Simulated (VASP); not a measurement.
# SiC in VASP: single point with HSE06

Aim: the single point of SiC with HSE06.

Program: VASP 6.6.1. These are calculated values, not measurements. Logs are shortened: lines on timing, memory, paths and dates and some standing lists are left out, and cuts for length are marked.

## (1) The cell of the first run

The cell holds a slab with vacuum, 4 atoms: a = 3.139 Å, b = 3.139 Å, c = 27.800 Å, α = 90.00°, β = 90.00°, γ = 120.00°.

## (2) Single point, HSE06

Contents of POSCAR:

```
SiC
1.0
    3.1389198724      0.0000000000      0.0000000000
   -1.5694599362      2.7183843500      0.0000000000
    0.0000000000      0.0000000000     27.8000000000
Si C
2 2
Direct
    0.3333333333      0.6666666667      0.4641394604
    0.6666666667      0.3333333333      0.5358605396
    0.6666666667      0.3333333333      0.4584333707
    0.3333333333      0.6666666667      0.5415666293
```

Contents of INCAR.step1:

```
SYSTEM = SiC
PREC = Accurate
ENCUT = 520
EDIFF = 1E-5
ISMEAR = 0
SIGMA = 0.01
LREAL = .FALSE.
LASPH = .TRUE.
NELM = 60
ALGO = Normal
ISIF = 2
LWAVE = .TRUE.
LDIPOL = .TRUE.
IDIPOL = 3
DIPOL = 0.5 0.5 0.500
NBANDS = 16
GGA = PE
LUSENCCL = .FALSE.
```

Contents of INCAR.step2:

```
SYSTEM = SiC
PREC = Accurate
ENCUT = 520
EDIFF = 1E-6
ISMEAR = 0
SIGMA = 0.01
LREAL = .FALSE.
LASPH = .TRUE.
NELM = 60
ALGO = Normal
ISIF = 2
LWAVE = .FALSE.
LCHARG = .TRUE.
LDIPOL = .TRUE.
IDIPOL = 3
DIPOL = 0.5 0.5 0.500
GGA = PE
LHFCALC = .TRUE.
HFSCREEN = 0.2079
PRECFOCK = Normal
LELF = .TRUE.
LVHAR = .TRUE.
LVACPOTAV = .TRUE.
NBANDS = 16
ISTART = 1
LUSENCCL = .FALSE.
```

Contents of KPOINTS:

```
regular mesh
0
G
  6 6 1
  0 0 0
```

Potentials or basis: VASP PAW PBE potentials, release 64 (Si, C).

Command:

```
> cat potpaw_PBE.64/Si/POTCAR potpaw_PBE.64/C/POTCAR > POTCAR
> cp INCAR.step1 INCAR
> mpirun -np 1 vasp_std > vasp.out
> cp INCAR.step2 INCAR
> mpirun -np 1 vasp_std > vasp.out
```

OUTCAR:

```text
SYSTEM = SiC
   PREC = Accurate
   ENCUT = 520
   EDIFF = 1E-6
   ISMEAR = 0
   LREAL = .FALSE.
   LASPH = .TRUE.
   NELM = 60
   ISIF = 2
   GGA = PE
   LHFCALC = .TRUE.
   HFSCREEN = 0.2079
   PRECFOCK = Normal
   ISTART = 1

 ion  position               nearest neighbor table
   1  0.333  0.667  0.464-   3 1.82   3 1.82   3 1.82   4 2.15   2 2.69   2 2.69   2 2.69
   2  0.667  0.333  0.536-   4 1.82   4 1.82   4 1.82   3 2.15   1 2.69   1 2.69   1 2.69
   3  0.667  0.333  0.458-   1 1.82   1 1.82   1 1.82   2 2.15
   4  0.333  0.667  0.542-   2 1.82   2 1.82   2 1.82   1 2.15

  LATTYP: Found a hexagonal cell.
 ALAT       =     3.1389198724
 C/A-ratio  =     8.8565497464

  Lattice vectors:

 A1 = (   3.1389198724,   0.0000000000,   0.0000000000)
 A2 = (  -1.5694599362,   2.7183843500,   0.0000000000)
 A3 = (   0.0000000000,   0.0000000000,  27.8000000000)

Analysis of symmetry for initial positions (statically):
=====================================================================
 Subroutine PRICEL returns:
 Original cell was already a primitive cell.

 Routine SETGRP: Setting up the symmetry group for a
 hexagonal supercell.

 Subroutine GETGRP returns: Found 12 space group operations
 (whereof 12 operations were pure point group operations)
 out of a pool of 24 trial point group operations.

The static configuration has the point symmetry D_3d.

Analysis of symmetry for dynamics (positions and initial velocities):
=====================================================================
 Subroutine PRICEL returns:
 Original cell was already a primitive cell.

 Routine SETGRP: Setting up the symmetry group for a
 hexagonal supercell.

 Subroutine GETGRP returns: Found 12 space group operations
 (whereof 12 operations were pure point group operations)
 out of a pool of 24 trial point group operations.

The dynamic configuration has the point symmetry D_3d.

 Subroutine INISYM returns: Found 12 space group operations
 (whereof 12 operations are pure point group operations),
 and found     1 'primitive' translations

----------------------------------------------------------------------------------------

                                     Primitive cell

  volume of cell :     237.2116

  direct lattice vectors                    reciprocal lattice vectors
     3.138919872  0.000000000  0.000000000     0.318580926  0.183932783 -0.000000000
    -1.569459936  2.718384350  0.000000000     0.000000000  0.367865567  0.000000000
     0.000000000  0.000000000 27.800000000     0.000000000 -0.000000000  0.035971223

  length of vectors
     3.138919872  3.138919872 27.800000000     0.367865567  0.367865567  0.035971223

  position of ions in fractional coordinates (direct lattice)
     0.333333333  0.666666667  0.464139460
     0.666666667  0.333333333  0.535860540
     0.666666667  0.333333333  0.458433371
     0.333333333  0.666666667  0.541566629

  ion indices of the primitive-cell ions
   primitive index   ion index
                 1           1
                 2           2
                 3           3
                 4           4

----------------------------------------------------------------------------------------

 KPOINTS: regular mesh

Automatic generation of k-mesh.
 Grid dimensions read from file:
 generate k-points for:    6    6    1

 Generating k-lattice:

  Cartesian coordinates                     Fractional coordinates (reciprocal lattice)
     0.053096821  0.030655464 -0.000000000     0.166666667  0.000000000  0.000000000
     0.000000000  0.061310928  0.000000000     0.000000000  0.166666667  0.000000000
     0.000000000 -0.000000000  0.035971223     0.000000000  0.000000000  1.000000000

  Length of vectors
     0.061310928  0.061310928  0.035971223

  Shift w.r.t. Gamma in fractional coordinates (k-lattice)
     0.000000000  0.000000000  0.000000000

 Subroutine IBZKPT returns following result:
 ===========================================

 Found      7 irreducible k-points:

 Following reciprocal coordinates:
            Coordinates               Weight
  0.000000  0.000000  0.000000      1.000000
  0.166667  0.000000  0.000000      6.000000
  0.333333  0.000000  0.000000      6.000000
  0.500000  0.000000  0.000000      3.000000
  0.166667  0.166667  0.000000      6.000000
  0.333333  0.166667  0.000000     12.000000
  0.333333  0.333333  0.000000      2.000000
   k-points           NKPTS =      7   k-points in BZ     NKDIM =     36   number of bands    NBANDS=     16
   number of dos      NEDOS =    301   number of ions     NIONS =      4
   total plane-waves  NPLWV = 120960
   dimension x,y,z NGX =    24 NGY =   24 NGZ =  210
   dimension x,y,z NGXF=    48 NGYF=   48 NGZF=  420
   ions per type =               2   2
   NGX,Y,Z   is equivalent  to a cutoff of  12.71, 12.71, 12.56 a.u.
   NGXF,Y,Z  is equivalent  to a cutoff of  25.42, 25.42, 25.12 a.u.
 SYSTEM =  SiC
   PREC   = accura    normal or accurate (medium, high low for compatibility)
   ISTART =      1    job   : 0-new  1-cont  2-samecut
   ICHARG =      0    charge: 1-file 2-atom 10-const
   ISPIN  =      1    spin polarized calculation?
   LNONCOLLINEAR =      F non collinear calculations
   LSORBIT =      F    spin-orbit coupling
   LASPH  =      T    aspherical Exc in radial PAW
   ENCUT  =  520.0 eV  38.22 Ry    6.18 a.u.   5.84  5.84 51.69*2*pi/ulx,y,z
   NELM   =     60;   NELMIN=  2; NELMDL=  0     # of ELM steps
   EDIFF  = 0.1E-05   stopping-criterion for ELM
   LREAL  =      F    real-space projection
   EDIFFG = 0.1E-04   stopping-criterion for IOM
   NSW    =      0    number of steps for IOM
   IBRION =     -1    ionic relax: 0-MD 1-quasi-New 2-CG
   NFREE  =      0    steps in history (QN), initial steepest desc. (CG)
   ISIF   =      2    stress and relaxation
   ISYM   =      3    0-nonsym 1-usesym 2-fastsym
   POTIM  = 0.5000    time-step for ionic-motion
   TEBEG  =    0.0;   TEEND  =   0.0 temperature during run
   PSTRESS=    0.0 pullay stress
   NELECT =      16.0000    total number of electrons
   NUPDOWN=      -1.0000    fix difference up-down
   EMIN   =  10.00;   EMAX   =-10.00  energy-range for DOS
   EFERMI =   0.00;   METHOD = LEGACY
   ISMEAR =     0;   SIGMA  =   0.01  broadening in eV -4-tet -1-fermi 0-gaus
   EFERMI_NEDOS =   21; number of points for ismear=-14 and -15
   IALGO  =     38    algorithm
   IMIX   =      1    mixing-type and parameters
     AMIX     =   0.40;   BMIX     =  1.00
     AMIX_MAG =   1.60;   BMIX_MAG =  1.00
  volume/ion in A,a.u.               =      59.30       400.20
  Fermi-wavevector in a.u.,A,eV,Ry     =   0.666402  1.259317  6.042231  0.444091
  Thomas-Fermi vector in A             =   1.740692
   LORBIT       =      0    0 simple, 1 ext, 2 COOP (PROOUT), +10 PAW based schemes
   GGA     = PE    functional components
   LHFCALC =     T    Hartree Fock is set to
   PRECFOCK=normal    Normal, Fast or Accurate (Low or Medium for compatibility)
   ENCUT4O =  -1.0   cutoff for four orbital integrals eV
   NKREDX  =     1    reduce k-point grid by
   NKREDY  =     1    reduce k-point grid by
   NKREDZ  =     1    reduce k-point grid by
   AEXX    =    0.2500 exact exchange contribution
   HFSCREEN=    0.2079 screening length (either q_TF or 0.3 A-1)
   HFSCREENC=   0.2079 screening length for correlation (either q_TF or 0.3 A-1)
   ENCUTFOCK=  -1.0 apply spherical cutoff to Coloumb kernel
   IVDW    =     0    specifies the selected vdW correction
   LEPSILON=     F    determine dielectric tensor
   LRPA    =     F    only Hartree local field effects (RPA)
 non-spin polarized calculation
 Gauss-broadening in eV      SIGMA  =   0.01
  energy-cutoff  :      520.00
  volume of cell :      237.21
 maximum number of plane-waves:      6414
 NGX is ok and might be reduce to    24
  NGX = 18; NGY = 18; NGZ =160

 number of electron      16.0000001 magnetization

 dipolmoment           0.000000      0.000000      0.000000 electrons x Angstroem

 Free energy of the ion-electron system (eV)
  ---------------------------------------------------
  ext. energy  EPLUGINS =         0.00000000
  ---------------------------------------------------
  free energy    TOTEN  =       -32.90584615 eV

  energy without entropy =      -32.90584615  energy(sigma->0) =      -32.90584615

 E-fermi :  -3.4398     XC(G=0):  -2.1588

 val. band max:       -3.4881430650   @ k =   0.1667   0.1667   0.0000
 cond. band min:      -0.7866405266   @ k =   0.5000   0.0000   0.0000
 fundamental gap:      2.7015025383
 Fermi energy:        -3.4398402315

 k-point     1 :       0.0000    0.0000    0.0000
  band No.  band energies     occupation
      1     -20.9295      2.00000
      2     -17.5033      2.00000
      3      -9.7809      2.00000
      4      -6.1472      2.00000
      5      -6.1472      2.00000
      6      -4.7621      2.00000
[... 8 lines left out ...]
     15       3.5135      0.00000
     16       3.5135      0.00000

 k-point     2 :       0.1667    0.0000    0.0000
  band No.  band energies     occupation
      1     -20.4317      2.00000
      2     -17.0669      2.00000
      3      -9.2987      2.00000
      4      -8.5448      2.00000
      5      -6.7968      2.00000
      6      -6.3809      2.00000
[... 8 lines left out ...]
     15       3.8610      0.00000
     16       4.3454      0.00000

 k-point     3 :       0.3333    0.0000    0.0000
  band No.  band energies     occupation
      1     -19.0122      2.00000
      2     -15.9871      2.00000
      3     -11.8685      2.00000
      4      -9.4070      2.00000
      5      -7.8679      2.00000
      6      -7.7377      2.00000
[... 8 lines left out ...]
     15       5.1600      0.00000
     16       5.3896      0.00000

 k-point     4 :       0.5000    0.0000    0.0000
  band No.  band energies     occupation
      1     -17.5176      2.00000
      2     -15.9052      2.00000
      3     -12.8754      2.00000
      4     -11.4241      2.00000
      5      -8.1129      2.00000
      6      -6.5013      2.00000
[... 8 lines left out ...]
     15       7.1038      0.00000
     16       7.1175      0.00000

 k-point     5 :       0.1667    0.1667    0.0000
  band No.  band energies     occupation
      1     -19.4669      2.00000
      2     -16.2844      2.00000
      3     -10.6531      2.00000
      4      -8.8374      2.00000
      5      -8.4520      2.00000
      6      -7.5855      2.00000
[... 8 lines left out ...]
     15       4.6888      0.00000
     16       4.7416      0.00000

 k-point     6 :       0.3333    0.1667    0.0000
  band No.  band energies     occupation
      1     -17.7616      2.00000
      2     -15.6082      2.00000
      3     -12.4889      2.00000
      4     -10.7041      2.00000
      5      -9.5383      2.00000
      6      -7.3449      2.00000
[... 8 lines left out ...]
     15       6.1551      0.00000
     16       6.3386      0.00000

 k-point     7 :       0.3333    0.3333    0.0000
  band No.  band energies     occupation
      1     -16.2684      2.00000
      2     -16.2684      2.00000
      3     -11.4193      2.00000
      4     -11.4193      2.00000
      5     -11.3373      2.00000
      6      -8.7667      2.00000
[... 8 lines left out ...]
     15       6.7314      0.00000
     16       8.7224      0.00000

------------------------ aborting loop because EDIFF is reached ----------------------------------------

 vacuum level on the upper side and lower side of the slab       (xc-potential included)        -0.243        -0.243

  FORCE on cell =-STRESS in cart. coord.  units (eV):
  Direction    XX          YY          ZZ          XY          YZ          ZX
  --------------------------------------------------------------------------------------
  -------------------------------------------------------------------------------------
  Total       -0.2402119     -0.2402119     -0.2355537      0.0000000      0.0000000      0.0000000
  in kB       -1.6224419     -1.6224419     -1.5909795      0.0000000      0.0000000      0.0000000
  external PRESSURE =      -1.6119545 kB  Pullay stress =       0.0000000 kB

 VOLUME and BASIS-vectors are now :
 -----------------------------------------------------------------------------
  energy-cutoff  :      520.00
  volume of cell :      237.21
      direct lattice vectors                 reciprocal lattice vectors
     3.138919872  0.000000000  0.000000000     0.318580926  0.183932783 -0.000000000
    -1.569459936  2.718384350  0.000000000     0.000000000  0.367865567  0.000000000
     0.000000000  0.000000000 27.800000000     0.000000000 -0.000000000  0.035971223

 POSITION                                       TOTAL-FORCE (eV/Angst)
 -----------------------------------------------------------------------------------
     -0.00000      1.81226     12.90308         0.000000      0.000000      0.022348
      1.56946      0.90613     14.89692        -0.000000      0.000000     -0.022348
      1.56946      0.90613     12.74445         0.000000     -0.000000      0.079413
     -0.00000      1.81226     15.05555         0.000000      0.000000     -0.079413
 -----------------------------------------------------------------------------------
    total drift:                               -0.000000     -0.000000      0.000000

  FREE ENERGIE OF THE ION-ELECTRON SYSTEM (eV)
  ---------------------------------------------------
  free  energy   TOTEN  =       -32.9058461451 eV

  energy  without entropy=      -32.9058461451  energy(sigma->0) =      -32.90584615

 vacuum level on the upper side and lower side of the slab         2.386         2.386
```

Wall time 2 min (1 × NVIDIA H100 80GB with 1 thread of Intel Xeon Platinum 8481C at 2.70GHz (Sapphire Rapids), shared host); peak memory 1.2 GiB.

What came out:

```yaml
Free_energy: -32.9058 eV
Largest_force: 0.079 eV/Å
Band_gap_on_the_k_mesh: 2.70 eV (least direct gap 3.91 eV)
Ionisation_potential_of_the_upper_face: 5.87 eV
```

Forces on the atoms (eV/Å):
```
Si   0.000  0.000  0.022
Si   0.000  0.000 -0.022
C    0.000  0.000  0.079
C    0.000  0.000 -0.079
```

Caveat: the PAW data sets were made with another functional, which shifts forces and pressure a little.
